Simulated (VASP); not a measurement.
Input:

```yaml
crystal:
  lattice:
    - [3.71731, 0.00000, 0.00000]
    - [-1.85865, 3.21929, 0.00000]
    - [0.00000, 0.00000, 5.82007]
  atoms:
    - { symbol: Pt, position: [0.99996, 0.99419, 0.99574] }
    - { symbol: Se, position: [0.65801, 0.33321, 0.77972] }
    - { symbol: Se, position: [0.34203, 0.67260, 0.22455] }
```

Calculation: PBE GGA, VASP's PBE PAW potentials (set 64) (plane waves; VASP). Run with 300 eV cut-off, 6×6×4 Γ-centred mesh, Gaussian smearing of 0.010 eV, potentials Pt Se.

At this cut-off the stress carries a Pulay error, which pulls relaxed volumes low.

### Question
Estimate the energy per atom (σ→0), pressure, largest force.

### Answer

```json
{
  "energy per atom (σ→0)": "-4.751 eV/atom",
  "pressure": "33.8 kbar",
  "largest_force": "0.803 eV/Å"
}
```

The absolute energy has meaning only against runs of the same code, potentials and settings.

The structure comes from a computed database's PtSe2 entry; how it stands against other phases isn't given here. The cell was not relaxed at this level, atoms are displaced from their ideal sites.
